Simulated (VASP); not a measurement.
# In15BiO24 (a cell with a defect) in VASP: single point with LDA

Aim: the single point of In15BiO24 (a cell with a defect) with LDA.

All numbers are computed with VASP 6.6.1; they aren't measurements. Logs are shortened: lines on timing, memory, paths and dates and some standing lists are left out, and cuts for length are marked.

## Step 1: The cell of the first run

The cell holds a defect, 40 atoms: a = 7.971 Å, b = 7.971 Å, c = 7.971 Å, α = 87.00°, β = 87.00°, γ = 87.00°.

## Step 2: Single point, LDA

INCAR reads:

```
SYSTEM = In15BiO24
PREC     = Accurate       ! precision mode
ENCUT    = 520            ! plane-wave cutoff, eV
EDIFF    = 1E-7           ! SCF threshold, eV
ISMEAR   = 0              ! smearing method
SIGMA    = 0.01           ! smearing width, eV
LREAL    = Auto         
LASPH    = .TRUE.         ! aspherical terms in the spheres
NELM     = 80             ! most SCF steps
ALGO     = Normal         ! electronic algorithm
ISIF     = 2              ! what is computed and relaxed
LWAVE    = .FALSE.        ! write WAVECAR
LCHARG   = .TRUE.         ! write CHGCAR
GGA      = CA             ! functional
LELF     = .TRUE.         ! ELF
LVHAR    = .TRUE.       
NBANDS   = 203            ! bands
LUSENCCL = .FALSE.
```

KPOINTS reads:

```
regular mesh
0
G
  2 2 2
  0 0 0
```

POSCAR reads:

```
In15BiO24
1.0
    0.0000000000      6.3358418540      4.8366666667
   -5.4870000000     -3.1679209270      4.8366666667
    5.4870000000     -3.1679209270      4.8366666667
Bi In O
1 15 24
Direct
    0.3638578591      0.3638578591      0.3638578591
    0.3585540353      0.8575223751      0.8571799465
    0.8575223751      0.8571799465      0.3585540353
    0.8571799465      0.3585540353      0.8575223751
    0.1414148885      0.1414148885      0.1414148885
    0.1397643797      0.6467599735      0.6457239161
    0.6467599735      0.6457239161      0.1397643797
    0.6457239161      0.1397643797      0.6467599735
    0.6427175454      0.6427175454      0.6427175454
    0.6478765598      0.1392491033      0.1405545741
    0.1392491033      0.1405545741      0.6478765598
    0.1405545741      0.6478765598      0.1392491033
    0.8567187681      0.8567187681      0.8567187681
    0.8594394735      0.3553435127      0.3575089329
    0.3553435127      0.3575089329      0.8594394735
    0.3575089329      0.8594394735      0.3553435127
    0.7482149645      0.5997076628      0.3973136018
    0.7519961378      0.1016275365      0.8967225685
    0.2436193822      0.0993115635      0.4000872639
    0.2506514954      0.6042502122      0.8982751349
    0.3973136018      0.7482149645      0.5997076628
    0.4000872639      0.2436193822      0.0993115635
    0.8982751349      0.2506514954      0.6042502122
    0.8967225685      0.7519961378      0.1016275365
    0.5997076628      0.3973136018      0.7482149645
    0.6042502122      0.8982751349      0.2506514954
    0.1016275365      0.8967225685      0.7519961378
    0.0993115635      0.4000872639      0.2436193822
    0.2347712481      0.3986485294      0.6193944879
    0.2480132203      0.9007043499      0.0995358026
    0.7519845705      0.8955470954      0.6028133177
    0.7473094821      0.3974428129      0.1018717158
    0.6193944879      0.2347712481      0.3986485294
    0.6028133177      0.7519845705      0.8955470954
    0.1018717158      0.7473094821      0.3974428129
    0.0995358026      0.2480132203      0.9007043499
    0.3986485294      0.6193944879      0.2347712481
    0.3974428129      0.1018717158      0.7473094821
    0.9007043499      0.0995358026      0.2480132203
    0.8955470954      0.6028133177      0.7519845705
```

Potentials or basis: VASP PAW LDA potentials, release 64 (Bi_d, In_d, O).

The run is started by

```sh
$ cat potpaw_LDA.64/Bi_d/POTCAR potpaw_LDA.64/In_d/POTCAR potpaw_LDA.64/O/POTCAR > POTCAR
$ mpirun -np 1 vasp_std > vasp.out
```

OUTCAR:

```text
SYSTEM = In15BiO24
   PREC = Accurate
   ENCUT = 520
   EDIFF = 1E-7
   ISMEAR = 0
   LREAL = Auto
   LASPH = .TRUE.
   NELM = 80
   ISIF = 2
   GGA = CA

 ion  position               nearest neighbor table
   1  0.364  0.364  0.364-  33 2.26  29 2.26  37 2.26  22 2.36  28 2.36  19 2.36   5 3.23  10 3.31
                            11 3.31  12 3.31   6 3.61   7 3.61   8 3.61  14 3.95  15 3.95  16 3.95
   2  0.359  0.858  0.857-  34 2.11  30 2.12  38 2.12  20 2.24  27 2.25  21 2.27   6 3.10  12 3.22
                            11 3.23   9 3.24   8 3.59   7 3.60   5 3.60  13 3.97  16 3.97  15 3.99
   3  0.858  0.857  0.359-  31 2.11  39 2.12  35 2.12  26 2.24  24 2.25  17 2.27   7 3.10  10 3.22
                            12 3.23   9 3.24   6 3.59   8 3.60   5 3.60  13 3.97  14 3.97  16 3.99
   4  0.857  0.359  0.858-  40 2.11  36 2.12  32 2.12  23 2.24  18 2.25  25 2.27   8 3.10  11 3.22
                            10 3.23   9 3.24   7 3.59   6 3.60   5 3.60  13 3.97  15 3.97  14 3.99
   5  0.141  0.141  0.141-  39 2.09  30 2.09  36 2.09  22 2.26  28 2.26  19 2.26   1 3.23  14 3.23
                            16 3.23  15 3.23   2 3.60   4 3.60   3 3.60  10 3.94  12 3.94  11 3.94
   6  0.140  0.647  0.646-  29 2.10  40 2.12  35 2.13  27 2.21  20 2.24  21 2.25   2 3.10  13 3.20
                            15 3.26  16 3.27   3 3.59   4 3.60   1 3.61  12 3.93  11 3.94   9 3.97
   7  0.647  0.646  0.140-  37 2.10  34 2.12  32 2.13  24 2.21  26 2.24  17 2.25   3 3.10  13 3.20
                            16 3.26  14 3.27   4 3.59   2 3.60   1 3.61  10 3.93  12 3.94   9 3.97
   8  0.646  0.140  0.647-  33 2.10  31 2.12  38 2.13  18 2.21  23 2.24  25 2.25   4 3.10  13 3.20
                            14 3.26  15 3.27   2 3.59   3 3.60   1 3.61  11 3.93  10 3.94   9 3.97
   9  0.643  0.643  0.643-  21 2.13  17 2.13  25 2.13  34 2.24  40 2.24  31 2.24  13 3.11   2 3.24
[... 37 lines left out ...]
  39  0.901  0.100  0.248-   5 2.09   3 2.12  10 2.23  14 2.26
  40  0.896  0.603  0.752-   4 2.11   6 2.12  13 2.23   9 2.24

  LATTYP: Found a trigonal (rhomboedric) cell.
 ALAT       =     7.9709620777
 COS(alpha) =     0.0522835256

  Lattice vectors:

 A1 = (   0.0000000000,   6.3358418540,   4.8366666667)
 A2 = (  -5.4870000000,  -3.1679209270,   4.8366666667)
 A3 = (   5.4870000000,  -3.1679209270,   4.8366666667)

Analysis of symmetry for initial positions (statically):
=====================================================================
 Subroutine PRICEL returns:
 Original cell was already a primitive cell.

 Routine SETGRP: Setting up the symmetry group for a
 trigonal (rhombohedral) supercell.

 Subroutine GETGRP returns: Found  3 space group operations
 (whereof  3 operations were pure point group operations)
 out of a pool of 12 trial point group operations.

The static configuration has the point symmetry C_3 .

Analysis of symmetry for dynamics (positions and initial velocities):
=====================================================================
 Subroutine PRICEL returns:
 Original cell was already a primitive cell.

 Routine SETGRP: Setting up the symmetry group for a
 trigonal (rhombohedral) supercell.

 Subroutine GETGRP returns: Found  3 space group operations
 (whereof  3 operations were pure point group operations)
 out of a pool of 12 trial point group operations.

The dynamic configuration has the point symmetry C_3 .

 Subroutine INISYM returns: Found  3 space group operations
 (whereof  3 operations are pure point group operations),
 and found     1 'primitive' translations

----------------------------------------------------------------------------------------

                                     Primitive cell

  volume of cell :     504.4367

  direct lattice vectors                    reciprocal lattice vectors
     0.000000000  6.335841854  4.836666667     0.000000000  0.105221482  0.068917988
    -5.487000000 -3.167920927  4.836666667    -0.091124476 -0.052610741  0.068917988
     5.487000000 -3.167920927  4.836666667     0.091124476 -0.052610741  0.068917988

  length of vectors
     7.970962078  7.970962078  7.970962078     0.125782547  0.125782547  0.125782547

  position of ions in fractional coordinates (direct lattice)
     0.363857859  0.363857859  0.363857859
     0.358554035  0.857522375  0.857179946
     0.857522375  0.857179946  0.358554035
     0.857179946  0.358554035  0.857522375
     0.141414889  0.141414889  0.141414889
     0.139764380  0.646759973  0.645723916
[... 32 lines left out ...]
     0.900704350  0.099535803  0.248013220
     0.895547095  0.602813318  0.751984570

  ion indices of the primitive-cell ions
   primitive index   ion index
                 1           1
                 2           2
                 3           3
                 4           4
                 5           5
                 6           6
[... 32 lines left out ...]
                39          39
                40          40

----------------------------------------------------------------------------------------

 KPOINTS: regular mesh

Automatic generation of k-mesh.
 Grid dimensions read from file:
 generate k-points for:    2    2    2

 Generating k-lattice:

  Cartesian coordinates                     Fractional coordinates (reciprocal lattice)
     0.000000000  0.052610741  0.034458994     0.500000000 -0.000000000 -0.000000000
    -0.045562238 -0.026305370  0.034458994    -0.000000000  0.500000000  0.000000000
     0.045562238 -0.026305370  0.034458994    -0.000000000  0.000000000  0.500000000

  Length of vectors
     0.062891274  0.062891274  0.062891274

  Shift w.r.t. Gamma in fractional coordinates (k-lattice)
     0.000000000  0.000000000  0.000000000

 Subroutine IBZKPT returns following result:
 ===========================================

 Found      4 irreducible k-points:

 Following reciprocal coordinates:
            Coordinates               Weight
  0.000000  0.000000  0.000000      1.000000
  0.500000  0.000000  0.000000      3.000000
  0.500000  0.500000  0.000000      3.000000
  0.500000  0.500000  0.500000      1.000000
   k-points           NKPTS =      4   k-points in BZ     NKDIM =      4   number of bands    NBANDS=    203
   number of dos      NEDOS =    301   number of ions     NIONS =     40
   total plane-waves  NPLWV = 216000
   dimension x,y,z NGX =    60 NGY =   60 NGZ =   60
   dimension x,y,z NGXF=   120 NGYF=  120 NGZF=  120
   ions per type =               1  15  24
   NGX,Y,Z   is equivalent  to a cutoff of  12.51, 12.51, 12.51 a.u.
   NGXF,Y,Z  is equivalent  to a cutoff of  25.03, 25.03, 25.03 a.u.
 SYSTEM =  In15BiO24
   PREC   = accura    normal or accurate (medium, high low for compatibility)
   ISTART =      0    job   : 0-new  1-cont  2-samecut
   ICHARG =      2    charge: 1-file 2-atom 10-const
   ISPIN  =      1    spin polarized calculation?
   LNONCOLLINEAR =      F non collinear calculations
   LSORBIT =      F    spin-orbit coupling
   LASPH  =      T    aspherical Exc in radial PAW
   ENCUT  =  520.0 eV  38.22 Ry    6.18 a.u.  14.82 14.82 14.82*2*pi/ulx,y,z
   NELM   =     80;   NELMIN=  2; NELMDL= -5     # of ELM steps
   EDIFF  = 0.1E-06   stopping-criterion for ELM
   LREAL  =      T    real-space projection
   EDIFFG = 0.1E-05   stopping-criterion for IOM
   NSW    =      0    number of steps for IOM
   IBRION =     -1    ionic relax: 0-MD 1-quasi-New 2-CG
   NFREE  =      0    steps in history (QN), initial steepest desc. (CG)
   ISIF   =      2    stress and relaxation
   ISYM   =      2    0-nonsym 1-usesym 2-fastsym
   POTIM  = 0.5000    time-step for ionic-motion
   TEBEG  =    0.0;   TEEND  =   0.0 temperature during run
   PSTRESS=    0.0 pullay stress
   NELECT =     354.0000    total number of electrons
   NUPDOWN=      -1.0000    fix difference up-down
   EMIN   =  10.00;   EMAX   =-10.00  energy-range for DOS
   EFERMI =   0.00;   METHOD = LEGACY
   ISMEAR =     0;   SIGMA  =   0.01  broadening in eV -4-tet -1-fermi 0-gaus
   EFERMI_NEDOS =   21; number of points for ismear=-14 and -15
   IALGO  =     38    algorithm
   IMIX   =      4    mixing-type and parameters
     AMIX     =   0.40;   BMIX     =  1.00
     AMIX_MAG =   1.60;   BMIX_MAG =  1.00
  volume/ion in A,a.u.               =      12.61        85.10
  Fermi-wavevector in a.u.,A,eV,Ry     =   1.454812  2.749197 28.796450  2.116479
  Thomas-Fermi vector in A             =   2.571920
   LORBIT       =      0    0 simple, 1 ext, 2 COOP (PROOUT), +10 PAW based schemes
   GGA     = CA    functional components
   LHFCALC =     F    Hartree Fock is set to
   AEXX    =    0.0000 exact exchange contribution
   IVDW    =     0    specifies the selected vdW correction
   LEPSILON=     F    determine dielectric tensor
   LRPA    =     F    only Hartree local field effects (RPA)
 non-spin polarized calculation
 Gauss-broadening in eV      SIGMA  =   0.01
  energy-cutoff  :      520.00
  volume of cell :      504.44
 maximum number of plane-waves:     13595
 NGX is ok and might be reduce to    60
   NGX = 29   NGY = 29   NGZ = 29

 number of electron     354.0000036 magnetization

 Free energy of the ion-electron system (eV)
  ---------------------------------------------------
  ext. energy  EPLUGINS =         0.00000000
  ---------------------------------------------------
  free energy    TOTEN  =      -254.58697131 eV

  energy without entropy =     -254.58697131  energy(sigma->0) =     -254.58697131

 E-fermi :   6.7497     XC(G=0): -11.7953

 val. band max:        6.6783019949   @ k =   0.5000   0.5000   0.0000
 cond. band min:       7.6833968813   @ k =   0.0000   0.0000   0.0000
 fundamental gap:      1.0050948864
 Fermi energy:         6.7496868577

 k-point     1 :       0.0000    0.0000    0.0000
  band No.  band energies     occupation
      1     -15.4631      2.00000
      2     -15.4631      2.00000
      3     -15.3860      2.00000
      4     -15.3260      2.00000
      5     -15.3260      2.00000
      6     -12.0757      2.00000
[... 757 lines left out ...]
    188      11.2026      0.00000
    189      11.2486      0.00000
 [bands above 189 left out]

------------------------ aborting loop because EDIFF is reached ----------------------------------------

  FORCE on cell =-STRESS in cart. coord.  units (eV):
  Direction    XX          YY          ZZ          XY          YZ          ZX
  --------------------------------------------------------------------------------------
  -------------------------------------------------------------------------------------
  Total        2.9057842      2.9057842     -0.8073251      0.0000001     -0.0000000     -0.0000000
  in kB        9.2292676      9.2292676     -2.5642027      0.0000003     -0.0000000     -0.0000000
  external PRESSURE =       5.2981108 kB  Pullay stress =       0.0000000 kB

 VOLUME and BASIS-vectors are now :
 -----------------------------------------------------------------------------
  energy-cutoff  :      520.00
  volume of cell :      504.44
      direct lattice vectors                 reciprocal lattice vectors
     0.000000000  6.335841854  4.836666667     0.000000000  0.105221482  0.068917988
    -5.487000000 -3.167920927  4.836666667    -0.091124476 -0.052610741  0.068917988
     5.487000000 -3.167920927  4.836666667     0.091124476 -0.052610741  0.068917988

 POSITION                                       TOTAL-FORCE (eV/Angst)
 -----------------------------------------------------------------------------------
      0.00000      0.00000      5.27958        -0.000000      0.000000      0.020521
     -0.00188     -3.16030     10.02765         0.003873     -0.010856     -0.009710
     -2.73596      1.58178     10.02765        -0.011338      0.002074     -0.009710
      2.73784      1.57852     10.02765         0.007466      0.008782     -0.009710
      0.00000      0.00000      2.05193        -0.000000      0.000000      0.015939
     -0.00568     -3.20896      6.92731        -0.004826      0.010826      0.001567
[... 32 lines left out ...]
      0.81470      4.60571      6.03739         0.001069     -0.011130      0.006379
      0.81850      1.38215     10.88417        -0.002706     -0.009033     -0.000820
 -----------------------------------------------------------------------------------
    total drift:                               -0.000000     -0.000001     -0.024884

  FREE ENERGIE OF THE ION-ELECTRON SYSTEM (eV)
  ---------------------------------------------------
  free  energy   TOTEN  =      -254.5869713108 eV

  energy  without entropy=     -254.5869713108  energy(sigma->0) =     -254.58697131
```

Wall time 3.8 min (1 × NVIDIA H100 80GB with 1 thread of Intel Xeon Platinum 8481C at 2.70GHz (Sapphire Rapids), shared host); peak memory 1.5 GiB.

What came out:

| Property | Result |
| --- | --- |
| Free energy | -254.5870 eV |
| Pressure | 0.5 GPa |
| Largest force | 0.021 eV/Å |
| Band gap on the k mesh | 1.01 eV |

Forces on the atoms (eV/Å):
```
Bi   0.000  0.000  0.021
In   0.004 -0.011 -0.010
In  -0.011  0.002 -0.010
In   0.007  0.009 -0.010
In   0.000  0.000  0.016
In  -0.005  0.011  0.002
In   0.012 -0.001  0.002
In  -0.007 -0.010  0.002
In   0.000  0.000 -0.016
In  -0.005 -0.008  0.002
In  -0.004  0.009  0.002
In   0.010 -0.001  0.002
In   0.000  0.000  0.009
In  -0.009 -0.015  0.008
In  -0.009  0.015  0.008
In   0.017  0.000  0.008
O   -0.006  0.000 -0.009
O   -0.007  0.000  0.003
O   -0.001 -0.004  0.000
O   -0.009  0.007 -0.002
O    0.003 -0.005 -0.009
O    0.004  0.001  0.000
O   -0.001 -0.011 -0.002
O    0.003 -0.006  0.003
O    0.003  0.005 -0.009
O    0.011  0.004 -0.002
O    0.004  0.006  0.003
O   -0.003  0.003  0.000
O    0.002 -0.001 -0.010
O    0.009  0.006  0.006
O    0.009  0.002 -0.001
O    0.008 -0.007  0.000
O    0.000  0.002 -0.010
O   -0.006  0.007 -0.001
O    0.002  0.010  0.000
O   -0.010  0.005  0.006
O   -0.002 -0.001 -0.010
O   -0.010 -0.003  0.000
O    0.001 -0.011  0.006
O   -0.003 -0.009 -0.001
```

Stress tensor (GPa, compression positive):
```
 0.92  0.00  0.00
 0.00  0.92  0.00
 0.00  0.00 -0.26
```

Caveat: spin-orbit coupling is left out, which moves the levels of the heavy elements.
